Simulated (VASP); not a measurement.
Consider the following.

```xyz
2
Lattice="3.7375 0.0000 0.0000 0.0000 3.7375 0.0000 0.0000 0.0000 3.7375" Properties=species:S:1:pos:R:3 pbc="T T T"
Tl     0.0000     0.0000     0.0000
Cl     1.8688     1.8688     1.8688
```

The numbers are results of PBE GGA, VASP's PBE PAW potentials (set 64) (plane waves; VASP 6.6.1), not measurements. Settings: 480 eV cut-off, 6×6×6 Γ-centred mesh, Gaussian smearing of 0.050 eV, potentials Tl_d Cl.

Give the stress tensor in GPa (positive for a compressed cell).

```
3.83  0.00  0.00
0.00  3.83  0.00
0.00  0.00  3.83
```
The pressure is its mean diagonal, 3.83 GPa.

The compound is TlCl in the CsCl type structure. This cell was strained or had an atom moved on purpose.
